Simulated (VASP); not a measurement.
Wanted: an ASE script for a VASP 6.6.1 run.

```yaml
Task: band structure
Functional: PBE
Dispersion: D3(BJ)
Potentials_or_basis: VASP PAW PBE potentials, release 64 (Ta_sv_GW, Rh_sv_GW)
Cutoff: 600 eV
k_mesh: 7 × 7 × 10
Occupations: methfessel-paxton, width 0.1 eV
Spin: no spin polarisation
Further_INCAR_settings: ALGO = Normal; EDIFF = 1.00e-06; NBANDS = 28; ISYM = 0
```

Crystal: Ta2Rh.

```
CELL_PARAMETERS angstrom
4.03333 0.00000 0.00000
0.00000 4.03333 0.00000
0.00000 0.00000 2.65698
ATOMIC_POSITIONS crystal
Ta 0.00000 0.50000 0.50000
Ta 0.50000 0.00000 0.50000
Rh 0.00000 0.00000 0.00000
```

The cell was built by a generator and needn't be a form met in nature.

One way to write it, as run:

run.py

```python
from ase import Atoms
from ase.calculators.vasp import Vasp
from ase.dft.bandgap import bandgap

atoms = Atoms(
    ['Ta', 'Ta', 'Rh'],
    cell=[[4.03332883, 0.0, 0.0], [0.0, 4.03332883, 0.0], [0.0, 0.0, 2.65698069]],
    scaled_positions=[[0.0, 0.5, 0.5], [0.5, 0.0, 0.5], [0.0, 0.0, 0.0]],
    pbc=True,
)
calc = Vasp(
    directory='calc',
    xc='pbe',
    pp='PBE',
    setups='gw',
    prec='Accurate',
    encut=600,
    ediff=1e-06,
    ismear=1,
    sigma=0.1,
    lreal=False,
    lasph=True,
    nelm=60,
    algo='Normal',
    isif=2,
    lwave=False,
    lcharg=True,
    lmaxmix=4,
    ivdw=12,
    kpts=[7, 7, 10],
    gamma=True,
    nbands=28,
)
atoms.calc = calc

print('energy (eV):', atoms.get_potential_energy())
print('free energy (eV):', atoms.get_potential_energy(force_consistent=True))
efermi = calc.get_fermi_level()
print('Fermi level (eV):', efermi)
path = atoms.cell.bandpath(npoints=60, eps=1e-4)
print('path:', path.path)
calc.set(kpts=path.kpts, reciprocal=True, icharg=11, isym=0, lcharg=False)
calc.calculate(atoms)
print('gap on the path (eV):', bandgap(calc, efermi=efermi)[0])
print('direct gap on the path (eV):', bandgap(calc, efermi=efermi, direct=True)[0])
```

Potentials or basis: VASP PAW PBE potentials, release 64 (Ta_sv_GW, Rh_sv_GW).

Launch:

```bash
$ python run.py
```

Results of the run:

```json
{
  "Band gap along the path": "none (metal or under the smearing width)",
  "Dispersion energy per atom": "-0.757 eV"
}
```

Caveat: the log is that of the step along the path at fixed density, whose energy, stress, charges and moments have no meaning; spin-orbit coupling is left out, which moves the levels of the heavy elements.

It took 2.8 min on 1 thread of Intel(R) Xeon(R) Platinum 8259CL CPU @ 2.50GHz (Skylake/Cascade Lake), on a shared host, peak memory 0.24 GiB.
